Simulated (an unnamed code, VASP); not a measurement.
# InSn2SbH2 (H-SnSn-H chair under honeycomb InSb, AC): VASP beside the unnamed code, part 2 of 2

Aim: how closely do two programs agree when they are given the same cell, functional and k mesh? The cell is taken from a series of runs on this material, whose earlier steps may have relaxed, scaled, displaced or heated it; both programs get it as it stands.

VASP 6.6.1 and the unnamed code.

So far: Set-up; VASP: single point, PBEsol with D3(BJ).

### 3. The unnamed code: single point, PBEsol with D3(BJ)

Level of this step: the unnamed code beside VASP: Kohn-Sham DFT, plane waves, PBEsol with D3(BJ) (unnamed code).

The unnamed code runs on its default PAW (the set named soft_2) files.

The same cell, functional, mesh and smearing now go to the unnamed code, which takes its cutoff from its data sets.

Input file input.yaml:

```yaml
crystal:
  lattice:
    - [4.5840233623, 0.0, 0.0]
    - [-2.2920116812, 3.9698806833, 0.0]
    - [0.0, 0.0, 25.7859476623]
  atoms:
    - { symbol: H, position: [0.6666666667, 0.3333333333, 0.349027312] }
    - { symbol: Sn, position: [0.6666666667, 0.3333333333, 0.4159823574] }
    - { symbol: Sn, position: [0.3333333333, 0.6666666667, 0.448764302] }
    - { symbol: H, position: [0.3333333333, 0.6666666667, 0.5162991152] }
    - { symbol: Sb, position: [0.3333333333, 0.6666666667, 0.620870377] }
    - { symbol: In, position: [0.0, 0.0, 0.650972688] }
kpoints:
  mp_grid: { grid: [12, 12, 1] }
  band_path:
    path: [[0, 0, 0], [0.5, 0, 0], [0.33333333, 0.33333333, 0], [0, 0, 0]]
    npoints: 16
hamiltonian:
  xc: pbesol
  dispersion: d3bj
scf:
  occupations: { method: fermi_dirac, width: 0.05 }
  convergence: { dr2_threshold: 1.0e-10 }
efield:
  axis: 3
  dipole_correction: true
  ramp_position: 0.97
  ramp_width: 0.06
  amplitude: 0
output:
  dos: { projected: true, e_range: [-6, 5] }
  bader: true
  write_potential: true
  write_density: true
  volumetric_format: npy
  elf: true
```

Command:

```sh
$ dft run input.yaml --threads 4 --pin off --max-ram 6144MiB --backend cpu --events-out ev --progress --plain --runs-dir out
```

Numbers of over 12 decimals in the logs are rounded to 6 here.

Output:

```text
Engine: dft, x86_64-unknown-linux-gnu
Pseudopotentials: kind: paw
Pseudopotential: H, paw, valence charge 1, recommended cutoff 420 eV (normal), H.paw
Pseudopotential: Sn, paw, valence charge 14, recommended cutoff 420 eV (normal), Sn.paw
Pseudopotential: Sb, paw, valence charge 15, recommended cutoff 420 eV (normal), Sb.paw
Pseudopotential: In, paw, valence charge 13, recommended cutoff 420 eV (normal), In.paw
Functional definition: PBEsol
  exchange = pbesol_x
  correlation = pbesol_c
Crystal: 6 atoms, lattice volume = 469.253 Å³
Basis set: ecut = 420 eV, 9249 PW (Γ)
Bands: 35, of which v1, the nominal top of the filled ones, is band 29 counted from 1 (28 counted from 0)
Symmetry: 6 space group operations
Space group: P3m1 (ITA 156), of the structure as read, at distance tolerance 7.8e-5 Å
k-points: 19 of 144 (time reversal used)
Non-local potential: H, projectors of the file, l = 0: 2, l = 1: 1
Non-local potential: Sn, projectors of the file, l = 0: 2, l = 1: 2, l = 2: 2, l = 3: 2
Non-local potential: Sb, projectors of the file, l = 0: 2, l = 1: 2, l = 2: 2, l = 3: 2
Non-local potential: In, projectors of the file, l = 0: 2, l = 1: 2, l = 2: 2, l = 3: 2
PAW form: soft (Blöchl's): semilocal exchange-correlation on the pseudo side does not see the compensation charge
PAW frozen core: Sn, regenerated for the run's functional, and the local potential with it (the file was generated under x = pbe(κ = 0.804, μ = 0.219515), c = pbe(β = 0.066725))
PAW frozen core: Sb, regenerated for the run's functional, and the local potential with it (the file was generated under x = pbe(κ = 0.804, μ = 0.219515), c = pbe(β = 0.066725))
PAW frozen core: In, regenerated for the run's functional, and the local potential with it (the file was generated under x = pbe(κ = 0.804, μ = 0.219515), c = pbe(β = 0.066725))
PAW one-centre angular grid: H, 110 points (default); XC on 64 Gauss nodes
PAW one-centre angular grid: Sn, 590 points (default); XC on 64 Gauss nodes
PAW one-centre angular grid: Sb, 590 points (default); XC on 64 Gauss nodes
PAW one-centre angular grid: In, 590 points (default); XC on 64 Gauss nodes
Initial density: superposition of atomic densities (neutral atoms: chi_scale 0, normalization atom), corrected by the library's trained network
Initial wavefunctions: pseudopotential atomic-orbital guess
Functional: x = pbesol(κ = 0.804, μ = 0.123457), c = pbesol(β = 0.046)
SCF iter   1: F=—  HF=-23863.432949 eV  |F-HF|=—  |Δ(HF+E_count)|=         —  Δρ=2.53e-3  dr2=4.20e-2  ethr=1.77e-3  p=0.042 e·Å  D=1.64e-2 V/Å  ΔV_dip=-0.42 eV  dr2_dipole=4.01e-3  V_vac-E_F(+/−)=4.33/4.75 eV  ⟨swp⟩=9.8  Hψ=3602  notcnv=0  defer=2
efield: sawtooth ramp at fractional position 0.9700 (set: `efield.ramp_position`, or a place that a band, a saddle search or an elastic batch's reference lends), width 0.0600; the density the first Hamiltonian is built on has a dipole p = 0.042 e·Å; the dipole correction subtracts the counter field D = 1.64e-2 V/Å, which shifts the + side's vacuum level by -0.42 eV against the − side's; the planar-averaged density in the ramp window peaks in size at 8.4e-6 e/Å³
preconditioner: auto → Resta (q_TF=auto, 1.926 Å⁻¹)  ε∞=1.7  [insulator: Δε(μ)=0.588 eV  Ē_g=10.906 eV  σ=0.050 eV  W_gap=0.99  n_scr=68 (ndim 8)  ℏωp=9.1 eV  f_vac=0.628  D(μ)=0.00/eV (n_scr^D=0)  ε∞_Penn≈1.7  vacuum switching on, ρ_ref=8.6e-3 e/Å³]
SCF iter   2: F=—  HF=-23863.428295 eV  |F-HF|=—  |Δ(HF+E_count)|=   4.65e-3  Δρ=9.97e-4  dr2=1.74e-2  ethr=7.25e-5  p=0.090 e·Å  D=3.46e-2 V/Å  ΔV_dip=-0.89 eV  dr2_dipole=4.96e-3  V_vac-E_F(+/−)=3.89/4.78 eV  ⟨swp⟩=3.0  Hψ=1233  notcnv=0  defer=19
SCF iter   3: F=—  HF=-23863.427356 eV  |F-HF|=—  |Δ(HF+E_count)|=   9.39e-4  Δρ=6.18e-4  dr2=6.07e-3  ethr=3.00e-5  p=0.052 e·Å  D=2.00e-2 V/Å  ΔV_dip=-0.52 eV  dr2_dipole=1.95e-3  V_vac-E_F(+/−)=4.10/4.62 eV  ⟨swp⟩=3.2  Hψ=1149  notcnv=0  defer=18
SCF iter   4: F=—  HF=-23863.427132 eV  |F-HF|=—  |Δ(HF+E_count)|=   2.25e-4  Δρ=2.84e-4  dr2=8.32e-4  ethr=1.05e-5  p=0.064 e·Å  D=2.46e-2 V/Å  ΔV_dip=-0.63 eV  dr2_dipole=1.51e-4  V_vac-E_F(+/−)=4.01/4.64 eV  ⟨swp⟩=1.4  Hψ=822  notcnv=0  defer=17
SCF iter   5: F=—  HF=-23863.427453 eV  |F-HF|=—  |Δ(HF+E_count)|=   3.21e-4  Δρ=9.80e-5  dr2=1.95e-4  ethr=1.44e-6  p=0.067 e·Å  D=2.57e-2 V/Å  ΔV_dip=-0.66 eV  dr2_dipole=1.93e-5  V_vac-E_F(+/−)=3.95/4.62 eV  ⟨swp⟩=2.0  Hψ=925  notcnv=0  defer=17
SCF iter   6: F=—  HF=-23863.427452 eV  |F-HF|=—  |Δ(HF+E_count)|=   1.16e-6  Δρ=2.47e-5  dr2=4.19e-6  ethr=3.35e-7  p=0.069 e·Å  D=2.64e-2 V/Å  ΔV_dip=-0.68 eV  dr2_dipole=2.37e-7  V_vac-E_F(+/−)=3.94/4.63 eV  ⟨swp⟩=2.0  Hψ=755  notcnv=0  defer=17
SCF iter   7: F=—  HF=-23863.427513 eV  |F-HF|=—  |Δ(HF+E_count)|=   6.14e-5  Δρ=8.76e-6  dr2=4.54e-7  ethr=7.22e-9  p=0.068 e·Å  D=2.64e-2 V/Å  ΔV_dip=-0.68 eV  dr2_dipole=1.07e-8  V_vac-E_F(+/−)=3.95/4.63 eV  ⟨swp⟩=2.0  Hψ=913  notcnv=0  defer=17
SCF iter   8: F=—  HF=-23863.427514 eV  |F-HF|=—  |Δ(HF+E_count)|=   1.17e-6  Δρ=1.97e-6  dr2=2.39e-8  ethr=7.82e-10  p=0.068 e·Å  D=2.64e-2 V/Å  ΔV_dip=-0.68 eV  dr2_dipole=6.33e-10  V_vac-E_F(+/−)=3.95/4.63 eV  ⟨swp⟩=2.0  Hψ=818  notcnv=0  defer=17
SCF iter   9: F=—  HF=-23863.427514 eV  |F-HF|=—  |Δ(HF+E_count)|=   7.00e-8  Δρ=4.28e-7  dr2=9.46e-10  ethr=4.12e-11  p=0.068 e·Å  D=2.64e-2 V/Å  ΔV_dip=-0.68 eV  dr2_dipole=1.28e-11  V_vac-E_F(+/−)=3.95/4.63 eV  ⟨swp⟩=2.5  Hψ=1087  notcnv=0  defer=17
SCF iter  10: F=-23863.427515 eV  HF=-23863.427515 eV  |F-HF|=5.82e-11  |Δ(HF+E_count)|=   2.00e-9  Δρ=1.11e-7  dr2=6.82e-11  ethr=1.00e-12  p=0.068 e·Å  D=2.64e-2 V/Å  ΔV_dip=-0.68 eV  dr2_dipole=2.04e-13  V_vac-E_F(+/−)=3.95/4.63 eV  ⟨swp⟩=8.0  Hψ=2440  notcnv=0
SCF 1 converged in 10 iterations: F = -23863.427515 eV  dr2 = 6.82e-11
  greatest PAW one-centre occupation: 0.996 electrons in one spin orbital (limit 2), on the Sb atom at site 4 (counted from 0), in its partial waves of l = 2
NSCF: frozen V_eff on 49 k-points
efield: sawtooth ramp at fractional position 0.9700 (kept from the solve that this one continues, or follows in the run), width 0.0600; the density the first Hamiltonian is built on has a dipole p = 0.068 e·Å; the dipole correction subtracts the counter field D = 2.64e-2 V/Å, which shifts the + side's vacuum level by -0.68 eV against the − side's; the planar-averaged density in the ramp window peaks in size at 6.3e-8 e/Å³
WARN: The output density's exchange-correlation potential varies sharply where the density is thin. Do not read a vacuum level from v_tot or v_xc, or from such a field of the output density. On a cell that repeats whose density bears no net charge and no dipole along the vacuum's axis use v_es (v_loc + v_h of the components); under efield.dipole_correction with no amplitude use v_es + v_field, which holds any externa [...]
SCF converged after 10 iterations
Free energy (F): -23863.427515 eV
Harris-Foulkes:  -23863.427515 eV  (|F-HF|=5.82e-11)
Internal energy: -23863.427378 eV  (E = F + TS)
E sigma→0 (E₀):  -23863.427446 eV
Entropy (-TS):   -0.000137 eV (-0.023 meV/atom)
Fermi energy:    -0.834885 eV
Dipole field:    D = 0.026373 V/Å  (p = 0.068393 e·Å, saw-weighted, corrected)
Work function:   Φ+ = 3.9459 eV   Φ− = 4.6260 eV
Levels:          The Fermi level and band energies are counted from a zero that moves with the ramp; work functions are not
--- Per-component energies (eV) ---
  E_band       = -983.824159
  E_kinetic    = 850.986991
  E_local      = -35793.559703  (includes V_loc(G=0)·N_el)
  E_nonlocal   = 675.220358
  E_hartree    = 17604.266295
  E_xc         = -1123.482868
  E_vxc        = -408.864355  (∫ρ·V_xc dr)
  E_paw        = -16719.209178  (= ΣΔE_a)
  E_vpaw       = -1514.951358  (= ΣTr[D̂ρ^β])
  E_aug_tail   = -0.002145  (compensation charges beyond the density's cutoff)
  E_efield     = 0.000902  (sawtooth field / dipole correction)
  E_vefield    = -1.186593  (∫n·V_field dr)
  E_ewald      = 10641.992985
  E_disp       = -0.778453  (pairwise vdW)
  E_core_change = 1.137439  (= ΣΔE_core)
  E_smearing   = -0.000137  (= −TS)
  E_closure    = -0.000000  (closes the sum)
  Σ components = -23863.427515   (vs F -23863.427515, Δ=0.00e0)
--- Band table (eV; the first three rows and the last of 19) ---
  k-point 0: bands = [... 25 lower, -1.4632, -1.4632, -1.0820, -1.0820, -0.6321, -0.2620, 1.3627, 2.3877, ... 2 higher]
  k-point 1: bands = [... 25 lower, -2.0771, -1.8165, -1.5811, -1.2178, 0.0303, 0.4147, 1.3901, 2.2742, ... 2 higher]
  k-point 2: bands = [... 25 lower, -2.8863, -2.3462, -1.8623, -1.5303, 0.5510, 0.9083, 1.4214, 2.4479, ... 2 higher]
  k-point 18: bands = [... 25 lower, -4.0026, -3.8154, -3.7904, -1.3949, -0.2095, 2.4153, 2.7018, 2.8458, ... 2 higher]
--- Bader charges: 6 sites ---
  site symbol  charge [e]  shift [e]
     0      H     -0.2849     0.0027
     1     Sn      0.2820     0.0027
     2     Sn      0.2632     0.0024
     3      H     -0.2872     0.0024
     4     Sb     -0.3282     0.0004
     5     In      0.3551     0.0004
  estimated error of the sums over rays = 3.3e-4 e
```

Wall time 28 s (4 threads of Intel Xeon Platinum 8375C at 2.90GHz (Ice Lake), shared host); peak memory 1.1 GiB.

### 4. Differences

Known differences besides the potentials themselves: the data sets hold 58 valence electrons in the unnamed code (on its default PAW (the set named soft_2) files) and 48 in VASP; the cutoff is 420 eV in the unnamed code and 400 eV in VASP; the unnamed code makes its cores anew for this functional, VASP keeps those of its PBE data sets. Total energies have different zeros and are not compared.

Both answers:

| quantity | unnamed code | VASP | difference |
| --- | --- | --- | --- |
| gap on the k mesh (eV) | 0.450 | 0.442 | +0.008 |

A gap on the mesh is an upper bound, since the band edges may lie between its points. Where the cell holds vacuum, a pressure given here is an average over it and none of the material.

### 5. Outcome

```yaml
difference_in_gap_on_the_k_mesh_single_point_pbesol_with_d3_bj: 0.0084 eV
```

In words: The difference in gap on the k mesh is 0.0084 eV (single point, PBEsol with D3(BJ)), within the 0.08 eV picked in this series as the mark of a large difference. The data sets hold unlike numbers of valence electrons (58 in the unnamed code and 48 in VASP), so part of the differences may come from the potentials. Such differences can come from data sets, numerical settings and the points named under the comparisons, not from the functional's error against experiment.

[Lines on the potential files, build, host, timing and source positions are cut from VASP's logs without a mark.]

[Logs are printed without paths, hosts, clocks, repeated set-up lines and the standing remarks that a program may print on its own settings, such as how far it seeks lower states.]

[Hosts, paths, dates, database ids (printed as entryN), source tags and the programs' standing remarks are cut or masked in the printed files.]

[VASP runs that did not converge can be left out without a line of their own.]
